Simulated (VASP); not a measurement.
Computed with PBEsol GGA, VASP's PBE PAW potentials (set 64) (plane waves; VASP 6.6.1).

VASP ran on this input.

KPOINTS_OPT:
```
k-points along high-symmetry lines
10
Line-mode
Reciprocal
  0.000000   0.000000   0.000000 ! GAMMA
  0.000000   0.500000   0.000000 ! X

  0.000000   0.500000   0.000000 ! X
  0.500000   0.500000   0.000000 ! M

  0.500000   0.500000   0.000000 ! M
  0.000000   0.000000   0.000000 ! GAMMA

  0.000000   0.000000   0.000000 ! GAMMA
  0.500000   0.500000   0.500000 ! R

  0.500000   0.500000   0.500000 ! R
  0.000000   0.500000   0.000000 ! X

  0.500000   0.500000   0.500000 ! R
  0.500000   0.500000   0.000000 ! M
```

**INCAR**
```
GGA = PS   # PBEsol
PREC = Accurate
SYSTEM = Fe3PdN
ISPIN = 2   # spin-polarised
NELM = 100
ENCUT = 400
SIGMA = 0.05
ISMEAR = -1   # Fermi-Dirac
LORBIT = 11
ALGO = Normal   # blocked Davidson
LMAXMIX = 4
ISIF = 2
LWAVE = F
LREAL = F   # projection in real space or not
EDIFF = 1E-6
LCHARG = F
LASPH = T   # aspherical one-centre terms
```

**POSCAR**
```
Fe3PdN
1
    3.8502300000     0.0000000000     0.0000000000
    0.0000000000     3.8502300000     0.0000000000
    0.0000000000     0.0000000000     3.8502300000
Fe Pd N
3 1 1
Direct
  0.5000000000   0.0000000000   0.5000000000
  0.0000000000   0.5000000000   0.5000000000
  0.5000000000   0.5000000000   0.0000000000
  0.0000000000   0.0000000000   0.0000000000
  0.5000000000   0.5000000000   0.5000000000
```

**KPOINTS**
```
Automatic mesh
0
Gamma
6 6 6
0 0 0
```

POTCAR, in this order: Fe Pd N (PBE.64 set). Program: vasp_std. The INCAR's line for the spin-polarised start is left out here.

At this cut-off the stress carries a Pulay error, which pulls relaxed volumes low. The run has a spin-polarised start. The state reached is ferromagnetic. Other spin orders were not tried in this run.

### Question
Predict the energy per atom (σ→0), cell moment, pressure, band gap (over mesh and band path).

### Answer

- energy per atom (σ→0): -8.426 eV/atom
- cell moment: 8.12 μB
- band gap (over mesh and band path): none (metal, semimetal or under 0.01 eV)
- pressure: -9.74 GPa

OSZICAR:
```
...
DAV:  14    -0.421483871250E+02   -0.18449E-04   -0.14835E-04  3212   0.110E-01    0.495E-02
DAV:  15    -0.421483774332E+02    0.96918E-05   -0.23881E-05  3195   0.596E-02    0.275E-02
DAV:  16    -0.421483730675E+02    0.43657E-05   -0.10681E-05  3378   0.477E-02    0.780E-03
DAV:  17    -0.421483730607E+02    0.67735E-08   -0.15772E-06  1320   0.122E-02
   1 F= -.42148373E+02 E0= -.42129378E+02  d E =-.379899E-01  mag=     8.1197
       N       E                     dE             ncg
       N       E                     dE             ncg
       N       E                     dE             ncg
```

The structure comes from a computed database's Fe3PdN entry (Pm-3m); how it stands against other phases isn't given here. The cell was not relaxed at this level.
